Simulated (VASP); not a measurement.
A convergence study with VASP on Sn (diamond): one setting is varied, all else stays as given below, so the limit is that of these other settings. The cell's lengths are 1 % over those of the tabulated start and one atom is moved, so it is off equilibrium.

```yaml
crystal:
  lattice:
    - [0.00000, 3.27694, 3.27694]
    - [3.27694, 0.00000, 3.27694]
    - [3.27694, 3.27694, 0.00000]
  atoms:
    - { symbol: Sn, position: [0.00000, 0.00000, 0.00000] }
    - { symbol: Sn, position: [0.24075, 0.25925, 0.25925] }
```

The numbers are results of PBEsol GGA, VASP's PBE PAW potentials (set 64) (plane waves; VASP), not measurements. The tightest run used: 1000 eV cut-off, 8×8×8 Γ-centred mesh, Gaussian smearing of 0.050 eV, potentials Sn_d.

```tsv
setting	E (eV/atom)	pressure (GPa)	largest force (eV/Å)	plane waves
ENCUT = 150	-0.3673	-187.72	0.341	304
ENCUT = 200	-4.1114	-14.74	0.405	464
ENCUT = 250	-4.2221	-0.35	0.392	648
ENCUT = 300	-4.2216	-0.54	0.391	869
ENCUT = 350	-4.2205	-0.51	0.391	1058
```

Question: These are the cheaper rows. Estimate the results at ENCUT = 1000, and how far the last row shown lies from them.

Answer: 
```tsv
quantity	tightest run	last row shown is off by
E (eV/atom)	-4.2219	0.0015
pressure (GPa)	-0.18	-0.33
largest force (eV/Å)	0.391	0.000
```

The compound is Sn in the diamond structure, grey tin, stable below 13 °C. The cell was not relaxed at this level, atoms are displaced from their ideal sites.
